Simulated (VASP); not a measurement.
NiAl (CsCl type) is relaxed at rising pressure, each step from the one before. Symmetry mostly holds the structure type, and other phases were not tried. The k-mesh is the same at every pressure.

Given:

```cif
data_AlNi
_chemical_formula_sum 'Al1 Ni1'
_space_group_name_H-M_alt 'Pm-3m'
_space_group_IT_number 221
_space_group_name_Hall '-P 4 2 3'
_cell_length_a 2.86280
_cell_length_b 2.86280
_cell_length_c 2.86280
_cell_angle_alpha 90.000
_cell_angle_beta 90.000
_cell_angle_gamma 90.000
loop_
_atom_site_label
_atom_site_type_symbol
_atom_site_symmetry_multiplicity
_atom_site_Wyckoff_symbol
_atom_site_fract_x
_atom_site_fract_y
_atom_site_fract_z
_atom_site_occupancy
Al1 Al 1 b 0.50000 0.50000 0.50000 1
Ni1 Ni 1 a 0.00000 0.00000 0.00000 1
```

Level of theory: PBEsol GGA, VASP's PBE PAW potentials (set 64) (plane waves; VASP). Run with 500 eV cut-off, 13×13×13 Γ-centred mesh, first-order Methfessel-Paxton smearing of 0.10 eV, potentials Al Ni.

```csv
P (GPa),V (Å³/atom),H − H(0) (eV/atom),space group,gap on the mesh (eV),k-mesh
0,11.73,0.000,Pm-3m,0.00,13×13×13
5,11.41,0.361,Pm-3m,0.00,13×13×13
10,11.14,0.713,Pm-3m,0.00,13×13×13
20,10.68,1.393,Pm-3m,0.00,13×13×13
30,10.30,2.047,Pm-3m,0.00,13×13×13
45,9.82,2.987,Pm-3m,0.00,13×13×13
```

Pressures at which the relaxation failed are left out.

The compound is NiAl in the CsCl type structure. The run is not spin-polarised, so no magnetic state was tried. The electron count is odd and the run is not spin-polarised, which forces a metal.
